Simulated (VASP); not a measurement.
Output of a VASP run:

**OSZICAR**
```
       N       E                     dE             d eps       ncg     rms          rms(c)
DAV:   1     0.282059378803E+03    0.28206E+03   -0.18137E+04  3096   0.193E+03
DAV:   2    -0.313037221194E+02   -0.31336E+03   -0.31060E+03  3160   0.477E+02
DAV:   3    -0.732749121050E+02   -0.41971E+02   -0.41824E+02  4008   0.163E+02
DAV:   4    -0.747116353636E+02   -0.14367E+01   -0.14359E+01  3432   0.344E+01
DAV:   5    -0.747624838132E+02   -0.50848E-01   -0.50842E-01  4512   0.628E+00    0.830E+00
DAV:   6    -0.698803761555E+02    0.48821E+01   -0.35872E+00  4120   0.222E+01    0.668E+00
DAV:   7    -0.663066311502E+02    0.35737E+01   -0.13061E+00  3464   0.748E+00    0.256E+00
DAV:   8    -0.672849733444E+02   -0.97834E+00   -0.15240E+00  3248   0.681E+00    0.143E+00
DAV:   9    -0.669910880933E+02    0.29389E+00   -0.30761E-01  3088   0.396E+00    0.102E+00
DAV:  10    -0.670681483925E+02   -0.77060E-01   -0.89794E-02  3824   0.174E+00    0.393E-01
DAV:  11    -0.673186442549E+02   -0.25050E+00   -0.25336E-01  3072   0.354E+00    0.212E-01
DAV:  12    -0.673140936572E+02    0.45506E-02   -0.12828E-02  3904   0.788E-01    0.325E-01
DAV:  13    -0.673224934908E+02   -0.83998E-02   -0.46239E-03  3200   0.446E-01    0.150E-01
DAV:  14    -0.673198966477E+02    0.25968E-02   -0.21302E-02  3288   0.123E+00    0.258E-01
DAV:  15    -0.673234916231E+02   -0.35950E-02   -0.40452E-03  3192   0.576E-01    0.138E-01
DAV:  16    -0.673243079945E+02   -0.81637E-03   -0.49293E-04  3952   0.155E-01    0.833E-02
DAV:  17    -0.673247220554E+02   -0.41406E-03   -0.70629E-05  3440   0.583E-02    0.615E-02
DAV:  18    -0.673249503647E+02   -0.22831E-03   -0.59735E-05  3544   0.608E-02    0.362E-02
DAV:  19    -0.673251174854E+02   -0.16712E-03   -0.19669E-04  3152   0.108E-01    0.641E-03
DAV:  20    -0.673251216841E+02   -0.41987E-05   -0.13639E-05  3792   0.253E-02    0.236E-03
DAV:  21    -0.673251226282E+02   -0.94418E-06   -0.54931E-07  3160   0.539E-03    0.224E-03
DAV:  22    -0.673251222018E+02    0.42648E-06   -0.46398E-07  2840   0.562E-03    0.152E-03
DAV:  23    -0.673251230273E+02   -0.82556E-06   -0.64385E-07  2656   0.633E-03    0.699E-04
DAV:  24    -0.673251230125E+02    0.14827E-07   -0.24632E-08  1800   0.162E-03
   1 F= -.67325123E+02 E0= -.67325123E+02  d E =0.000000E+00
       N       E                     dE             ncg
```

### OUTCAR
```
------------------------ aborting loop because EDIFF is reached ----------------------------------------
  FORCE on cell =-STRESS in cart. coord.  units (eV):
  Direction    XX          YY          ZZ          XY          YZ          ZX
  --------------------------------------------------------------------------------------
  Total       -0.0222041      0.1288033      0.0067443      0.0000000      0.0000000      0.0000000
  in kB       -0.3627186      2.1040906      0.1101730      0.0000000      0.0000000      0.0000000
  external PRESSURE =       0.6171817 kB  Pullay stress =       0.0000000 kB
  volume of cell :       98.08
      direct lattice vectors                 reciprocal lattice vectors
     2.045623479 -5.862476712  0.000000000     0.244424258 -0.085288185  0.000000000
     2.045623479  5.862476712  0.000000000     0.244424258  0.085288185  0.000000000
     0.000000000  0.000000000  4.089179401     0.000000000  0.000000000  0.244547842
 POSITION                                       TOTAL-FORCE (eV/Angst)
 -----------------------------------------------------------------------------------
      2.04562     -4.36774      3.06688         0.000000      0.003739      0.000000
      2.04562      4.36774      1.02229         0.000000     -0.003739     -0.000000
      2.04562     -1.79733      3.06688         0.000000     -0.012133      0.000000
      2.04562      1.79733      1.02229         0.000000      0.012133     -0.000000
 -----------------------------------------------------------------------------------
    total drift:                                0.000000      0.000000     -0.000000
  FREE ENERGIE OF THE ION-ELECTRON SYSTEM (eV)
  ---------------------------------------------------
  free  energy   TOTEN  =       -67.3251230125 eV

  energy  without entropy=      -67.3251230125  energy(sigma->0) =      -67.32512301

 total charge

# of ion       s       p       d       tot
------------------------------------------
    1        1.336   0.715  10.004  12.055
    2        1.336   0.715  10.004  12.055
    3        1.339   2.369   0.000   3.708
    4        1.339   2.369   0.000   3.708
--------------------------------------------------
tot          5.351   6.168  20.007  31.526

 Electric field gradients after diagonalization (V/A^2)
 (convention: |V_zz| > |V_xx| > |V_yy|)
----------------------------------------------------------------------
 ion       V_xx      V_yy      V_zz     asymmetry (V_yy - V_xx)/ V_zz
----------------------------------------------------------------------
   1      92.343    84.488  -176.830       0.044
   2      92.343    84.488  -176.830       0.044
   3      -0.737    -0.657     1.394       0.058
   4      -0.737    -0.657     1.394       0.058
```
(Selected blocks of OUTCAR.)

POSCAR:
```
SnS
1
    2.0456234789    -5.8624767115     0.0000000000
    2.0456234789     5.8624767115    -0.0000000000
    0.0000000000     0.0000000000     4.0891794009
Sn S
2 2
Direct
  0.8725164001   0.1274835999   0.7500000000
  0.1274835999   0.8725164001   0.2500000000
  0.6532911695   0.3467088305   0.7500000000
  0.3467088305   0.6532911695   0.2500000000
```

Reconstruct the remaining input files.

Several could match; the one computed here: the input of the run itself, r2SCAN meta-GGA, plane waves, VASP's PBE PAW potentials (set 64).

INCAR:
```
ALGO = Normal
EDIFF = 1E-7
ENCUT = 400
ISIF = 2
ISMEAR = -5
LASPH = .TRUE.
LCHARG = .FALSE.
LEFG = .TRUE.
LMAXMIX = 4
LMIXTAU = .TRUE.
LORBIT = 11
LREAL = .FALSE.
LWAVE = .FALSE.
METAGGA = R2SCAN
NEDOS = 601
NELM = 100
PREC = Accurate
SYSTEM = SnS
```

### KPOINTS_OPT
```
k-points along high-symmetry lines
5
Line-mode
Reciprocal
  0.000000   0.000000   0.000000 ! GAMMA
 -0.500000   0.500000   0.000000 ! Y

 -0.500000   0.500000   0.000000 ! Y
 -0.280060   0.719940   0.000000 ! C_0

  0.280060   0.280060   0.000000 ! SIGMA_0
  0.000000   0.000000   0.000000 ! GAMMA

  0.000000   0.000000   0.000000 ! GAMMA
  0.000000   0.000000   0.500000 ! Z

  0.000000   0.000000   0.500000 ! Z
  0.280060   0.280060   0.500000 ! A_0

 -0.280060   0.719940   0.500000 ! E_0
 -0.500000   0.500000   0.500000 ! T

 -0.500000   0.500000   0.500000 ! T
 -0.500000   0.500000   0.000000 ! Y

  0.000000   0.000000   0.000000 ! GAMMA
  0.000000   0.500000   0.000000 ! S

  0.000000   0.500000   0.000000 ! S
  0.000000   0.500000   0.500000 ! R

  0.000000   0.500000   0.500000 ! R
  0.000000   0.000000   0.500000 ! Z

  0.000000   0.000000   0.500000 ! Z
 -0.500000   0.500000   0.500000 ! T
```

### KPOINTS
```
Automatic
0
G
 7 7 6
0 0 0
```

POTCAR, in this order: Sn_d S (PBE.64 set). Program: vasp_std.

The structure comes from a computed database's SnS entry (Cmcm); how it stands against other phases isn't given here. It was relaxed first.
